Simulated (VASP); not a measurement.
```yaml
crystal:
  lattice:
    - [2.82931, 0.00000, 0.00000]
    - [0.00000, 2.78428, 0.00000]
    - [0.00000, 0.00000, 3.96764]
  atoms:
    - { symbol: Ti, position: [0.00000, 0.00000, 0.00000] }
    - { symbol: Al, position: [0.52424, 0.50000, 0.50000] }
```

The base run (VASP): PBE GGA, plane waves, VASP's PBE PAW potentials (set 64). Settings: 400 eV cut-off, 12×12×8 Γ-centred mesh, first-order Methfessel-Paxton smearing of 0.10 eV, potentials Ti_sv Al.

One setting is varied; ΔE counts from the most expensive setting. The base run took about 30 core-seconds. The timings are rough (shared machines, no repeats); factors under 2 mean little.

Pressures at a finite cut-off, here 400 eV, hold a Pulay part, which wasn't tested here.

```json
[
 {"setting": "KPOINTS 8×8×5 Γ-centred mesh", "cost over the base run": "about 1/3", "electronic steps": "13", "ΔE (meV/atom)": "5.0", "pressure (GPa)": "4.45"},
 {"setting": "KPOINTS 9×9×6 Γ-centred mesh", "cost over the base run": "about 1/2", "electronic steps": "13", "ΔE (meV/atom)": "2.3", "pressure (GPa)": "4.41"},
 {"setting": "KPOINTS 10×10×7 Γ-centred mesh", "cost over the base run": "within a factor of 2", "electronic steps": "13", "ΔE (meV/atom)": "1.2", "pressure (GPa)": "4.37"},
 {"setting": "base run", "cost over the base run": "reference", "electronic steps": "13", "ΔE (meV/atom)": "-1.8", "pressure (GPa)": "4.36"},
 {"setting": "KPOINTS 13×13×9 Γ-centred mesh", "cost over the base run": "within a factor of 2", "electronic steps": "13", "ΔE (meV/atom)": "0.3", "pressure (GPa)": "4.37"},
 {"setting": "KPOINTS 14×14×9 Γ-centred mesh", "cost over the base run": "within a factor of 2", "electronic steps": "13", "ΔE (meV/atom)": "0.4", "pressure (GPa)": "4.36"},
 {"setting": "KPOINTS 15×15×10 Γ-centred mesh", "cost over the base run": "within a factor of 2", "electronic steps": "13", "ΔE (meV/atom)": "-0.1", "pressure (GPa)": "4.33"},
 {"setting": "KPOINTS 18×18×12 Γ-centred mesh", "cost over the base run": "about 3 times", "electronic steps": "13", "ΔE (meV/atom)": "0.0", "pressure (GPa)": "4.35"}
]
```

Left out are runs that failed, have no time on record or changed the cell.

The compound is TiAl in the L1_0 structure. The cell was not relaxed at this level, it is distorted from the ideal structure.
